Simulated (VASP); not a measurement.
Write the native input for VASP 6.6.1 that does the following.

- Task: single point
- Functional: LDA
- Potentials or basis: VASP PAW LDA potentials, release 64 (Pb_d, Se)
- Cutoff: 520 eV
- k mesh: 6 × 6 × 1
- Occupations: methfessel-paxton, width 0.15 eV
- Spin: no spin polarisation
- Dipole correction: yes
- Further INCAR settings: ALGO = Normal; EDIFF = 1e-06; NBANDS = 49

The structure of PbSe2 lies in POSCAR:

```
PbSe2
1.0
    5.6608614637      3.2682998899      0.0000000000
    0.0000000000      6.5365997798      0.0000000000
    0.0000000000      0.0000000000     30.4600000000
Pb Se
3 6
Direct
    0.0000000000      0.3333333333      0.3122093584
    0.3333333333      0.6666666667      0.3282990907
    0.6666666667      1.0000000000      0.3443897781
    0.2273423982      1.0529963164      0.3875027288
    0.7196600625      0.3863298745      0.3875029088
    1.0529936943      0.5606757316      0.3875030889
    0.4393242684      0.9470036836      0.2690957292
    0.6136732708      0.2803367922      0.2690959093
    0.9470063057      0.7726576017      0.2690960893
```

This cell differs from its parent crystal: atoms displaced along a vibrational mode.

The input as run:

INCAR

```
ALGO = Normal ; DIPOL = 0.5 0.5 0.328
EDIFF = 1E-6 ; ENCUT = 520
IDIPOL = 3 ; ISIF = 2
ISMEAR = 1 ; LASPH = True
LCHARG = True ; LDIPOL = True
LELF = True ; LREAL = False
LVACPOTAV = True ; LVHAR = True
LWAVE = False ; NBANDS = 49
NELM = 60 ; PREC = Accurate
SIGMA = 0.15
```

KPOINTS

```
k-points
0
Gamma
  6 6 1
```

Potentials or basis: VASP PAW LDA potentials, release 64 (Pb_d, Se).

The run is started by

```console
$ cat potpaw_LDA.64/Pb_d/POTCAR potpaw_LDA.64/Se/POTCAR > POTCAR
$ mpirun -np 1 vasp_std > vasp.out
```

Results of the run:

```json
{
  "Largest force": "0.761 eV/Å",
  "Band gap on the k mesh": "zero (bands 39 and 40 overlap by 0.42 eV)",
  "Work function of the upper face": "5.66 eV",
  "Work function of the lower face": "5.66 eV"
}
```

Caveat: the cell differs from its parent crystal (atoms displaced along a vibrational mode); spin-orbit coupling is left out, which moves the levels of the heavy elements.

Run time: 8.7 min on 1 thread of Intel(R) Xeon(R) 6975P-C (Granite Rapids) (shared host), peak memory 0.89 GiB.
